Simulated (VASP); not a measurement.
These are PBE GGA with D4 dispersion, VASP's PBE PAW potentials (set 64) (plane waves; VASP) values and carry that method's errors.

Input for VASP

INCAR:
```
SYSTEM = Na
PREC = Accurate
ENCUT = 520
EDIFF = 1E-6
NELM = 100
ALGO = Normal
LREAL = .FALSE.
LASPH = .TRUE.
ISMEAR = 1
SIGMA = 0.1
GGA = PE
IVDW = 13
LWAVE = .FALSE.
LCHARG = .FALSE.
IBRION = 2
ISIF = 3
NSW = 60
EDIFFG = -0.01
```

POSCAR:
```
Na
1
   -2.1300000000     2.1300000000     2.1300000000
    2.1300000000    -2.1300000000     2.1300000000
    2.1300000000     2.1300000000    -2.1300000000
Na
1
Direct
  0.0000000000   0.0000000000   0.0000000000
```

**KPOINTS**
```
K-points
0
G
  11 11 11
```

POTCAR, in this order: Na_pv (PBE.64 set). Program: vasp_std.

Output

OUTCAR:
```
 ion  position               nearest neighbor table
   1  0.000  0.000  0.000-
  LATTYP: Found a body centered cubic cell.
 ALAT       =     4.2600000000
 Subroutine PRICEL returns:
 Original cell was already a primitive cell.
 Subroutine GETGRP returns: Found 48 space group operations
The static configuration has the point symmetry O_h .
The dynamic configuration has the point symmetry O_h .
 Subroutine INISYM returns: Found 48 space group operations
 Subroutine IBZKPT returns following result:
 Found     56 irreducible k-points:

 Following reciprocal coordinates:
            Coordinates               Weight
  0.000000  0.000000  0.000000      1.000000
  0.090909  0.000000  0.000000     12.000000
  0.181818  0.000000  0.000000     12.000000
  0.272727  0.000000  0.000000     12.000000
  0.363636  0.000000  0.000000     12.000000
  0.454545  0.000000  0.000000     12.000000
  0.090909  0.090909  0.000000     24.000000
  0.181818  0.090909  0.000000     48.000000
  0.272727  0.090909  0.000000     48.000000
  0.363636  0.090909  0.000000     48.000000
...
```

OSZICAR:
```
       N       E                     dE             d eps       ncg     rms          rms(c)
DAV:   1     0.208740595355E+02    0.20874E+02   -0.38858E+03   784   0.815E+02
DAV:   2    -0.889683125418E+00   -0.21764E+02   -0.21757E+02   812   0.140E+02
DAV:   3    -0.130894877668E+01   -0.41927E+00   -0.41927E+00  1043   0.280E+01
DAV:   4    -0.131257932952E+01   -0.36306E-02   -0.36306E-02  1008   0.228E+00
DAV:   5    -0.131262177545E+01   -0.42446E-04   -0.42446E-04   966   0.204E-01    0.203E-01
DAV:   6    -0.131232555298E+01    0.29622E-03   -0.54817E-04   987   0.374E-01    0.137E-01
DAV:   7    -0.131212173743E+01    0.20382E-03   -0.11301E-03   840   0.450E-01    0.157E-02
DAV:   8    -0.131211382597E+01    0.79115E-05   -0.49617E-05  1022   0.159E-01    0.230E-03
DAV:   9    -0.131211413330E+01   -0.30732E-06   -0.18727E-07   476   0.647E-03
   1 F= -.13253762E+01 E0= -.13252669E+01  d E =-.132538E+01
       N       E                     dE             d eps       ncg     rms          rms(c)
DAV:   1    -0.132101961783E+01   -0.89058E-02   -0.25582E-01   784   0.113E+01    0.615E-01
DAV:   2    -0.131511483710E+01    0.59048E-02   -0.72996E-03   784   0.185E+00    0.309E-01
DAV:   3    -0.131322430373E+01    0.18905E-02   -0.34224E-03   798   0.122E+00    0.316E-02
DAV:   4    -0.131309477133E+01    0.12953E-03   -0.11731E-04   784   0.256E-01    0.247E-03
DAV:   5    -0.131309365792E+01    0.11134E-05   -0.61557E-07   490   0.195E-02    0.952E-04
DAV:   6    -0.131309351399E+01    0.14393E-06   -0.24768E-07   406   0.120E-02
   2 F= -.13265352E+01 E0= -.13264231E+01  d E =-.115905E-02
       N       E                     dE             d eps       ncg     rms          rms(c)
DAV:   1    -0.136396933906E+01   -0.50876E-01   -0.15794E+00   784   0.278E+01    0.155E+00
DAV:   2    -0.132660655589E+01    0.37363E-01   -0.47456E-02   784   0.473E+00    0.777E-01
DAV:   3    -0.131479421098E+01    0.11812E-01   -0.21054E-02   798   0.303E+00    0.841E-02
DAV:   4    -0.131397129015E+01    0.82292E-03   -0.65400E-04   784   0.610E-01    0.576E-03
DAV:   5    -0.131396154046E+01    0.97497E-05   -0.98987E-06   882   0.749E-02    0.227E-03
DAV:   6    -0.131396071973E+01    0.82072E-06   -0.62775E-07   399   0.202E-02
   3 F= -.13278632E+01 E0= -.13277445E+01  d E =-.248704E-02
       N       E                     dE             d eps       ncg     rms          rms(c)
DAV:   1    -0.131581043927E+01   -0.18489E-02   -0.63605E-02   784   0.571E+00    0.305E-01
DAV:   2    -0.131435513295E+01    0.14553E-02   -0.17915E-03   784   0.921E-01    0.154E-01
DAV:   3    -0.131388757898E+01    0.46755E-03   -0.85150E-04   784   0.610E-01    0.155E-02
DAV:   4    -0.131385593557E+01    0.31643E-04   -0.30198E-05   798   0.131E-01    0.128E-03
DAV:   5    -0.131385571983E+01    0.21574E-06   -0.11390E-07   399   0.823E-03
   4 F= -.13278515E+01 E0= -.13277316E+01  d E =-.247530E-02
       N       E                     dE             d eps       ncg     rms          rms(c)
DAV:   1    -0.131459491324E+01   -0.73898E-03   -0.21853E-02   784   0.337E+00    0.178E-01
DAV:   2    -0.131409894518E+01    0.49597E-03   -0.60049E-04   784   0.533E-01    0.897E-02
DAV:   3    -0.131393976076E+01    0.15918E-03   -0.29330E-04   784   0.358E-01    0.875E-03
DAV:   4    -0.131392844003E+01    0.11321E-04   -0.10934E-05   798   0.785E-02    0.795E-04
DAV:   5    -0.131392833185E+01    0.10818E-06   -0.30934E-08   399   0.382E-03
   5 F= -.13278696E+01 E0= -.13277504E+01  d E =-.249340E-02
```

**OUTCAR**
```
------------------------ aborting loop because EDIFF is reached ----------------------------------------
  Edisp (eV):   -0.01394
  FORCE on cell =-STRESS in cart. coord.  units (eV):
  Direction    XX          YY          ZZ          XY          YZ          ZX
  --------------------------------------------------------------------------------------
  Total      -0.00444    -0.00444    -0.00444    -0.00000    -0.00000     0.00000
  in kB      -0.19392    -0.19392    -0.19392    -0.00000    -0.00000     0.00000
  external pressure =       -0.19 kB  Pullay stress =        0.00 kB
  volume of cell :       36.67
      direct lattice vectors                 reciprocal lattice vectors
    -2.092818479  2.092818479  2.092818479     0.000000000  0.238912264  0.238912264
     2.092818479 -2.092818479  2.092818479     0.238912264  0.000000000  0.238912264
     2.092818479  2.092818479 -2.092818479     0.238912264  0.238912264  0.000000000
 POSITION                                       TOTAL-FORCE (eV/Angst)
 -----------------------------------------------------------------------------------
      0.00000      0.00000     -0.00000         0.000000      0.000000      0.000000
 -----------------------------------------------------------------------------------
    total drift:                                0.000000     -0.000000      0.000000
  FREE ENERGIE OF THE ION-ELECTRON SYSTEM (eV)
  ---------------------------------------------------
  free  energy   TOTEN  =        -1.3278695564 eV

  energy  without entropy=       -1.3275120633  energy(sigma->0) =       -1.32775039

 reached required accuracy - stopping structural energy minimisation
```
(Selected blocks of OUTCAR.)

File CONTCAR:
```
Na
   1.00000000000000
    -2.0928184789781206    2.0928184789781206    2.0928184789781206
     2.0928184789781206   -2.0928184789781206    2.0928184789781206
     2.0928184789781206    2.0928184789781206   -2.0928184789781206
  Na
     1
Direct
     0.0000000000000000    0.0000000000000000    0.0000000000000000
```

OUTCAR:
```
 val. band max:        0.3303080789   @ k =  -0.3636   0.4545   0.0909

 cond. band min:       0.4670818301   @ k =   0.1818   0.1818   0.1818


 Fermi energy:         0.3689886735

 k-point     1 :       0.0000    0.0000    0.0000
  band No.  band energies     occupation
      1     -24.5323      2.00000
      2     -24.5323      2.00000
      3     -24.5323      2.00000
      4      -2.9405      2.00000
      5      12.1651      0.00000
      6      12.1651      0.00000
      7      12.1651      0.00000

 k-point     2 :       0.0909    0.0000    0.0000
  band No.  band energies     occupation
      1     -24.5353      2.00000
      2     -24.5333      2.00000
      3     -24.5323      2.00000
      4      -2.7937      2.00000
      5      10.4579      0.00000
      6      11.3457      0.00000
      7      11.6556      0.00000

 k-point     3 :       0.1818    0.0000    0.0000
  band No.  band energies     occupation
      1     -24.5432      2.00000
      2     -24.5360      2.00000
      3     -24.5323      2.00000
      4      -2.3559      2.00000
      5       8.0841      0.00000
      6      10.2999      0.00000
      7      10.8867      0.00000

 k-point     4 :       0.2727    0.0000    0.0000
  band No.  band energies     occupation
      1     -24.5535      2.00000
      2     -24.5395      2.00000
      3     -24.5323      2.00000
      4      -1.6346      2.00000
      5       5.8855      0.00000
      6       9.4795      0.00000
      7      10.2597      0.00000

 k-point     5 :       0.3636    0.0000    0.0000
  band No.  band energies     occupation
      1     -24.5630      2.00000
      2     -24.5427      2.00000
      3     -24.5322      2.00000
      4      -0.6417      2.00000
      5       3.9073      0.00000
      6       8.9257      0.00000
      7       9.8339      0.00000

 k-point     6 :       0.4545    0.0000    0.0000
  band No.  band energies     occupation
      1     -24.5686      2.00000
...
```

Energy and stress use the plane-wave basis of the starting cell.

The compound is Na in the bcc structure. This run relaxes it. Na is a metal: the space between "val. band max" and "cond. band min" is only the spacing of levels on the 11×11×11 mesh, not a band gap. Symmetry was kept, so distortions that lower it aren't found.
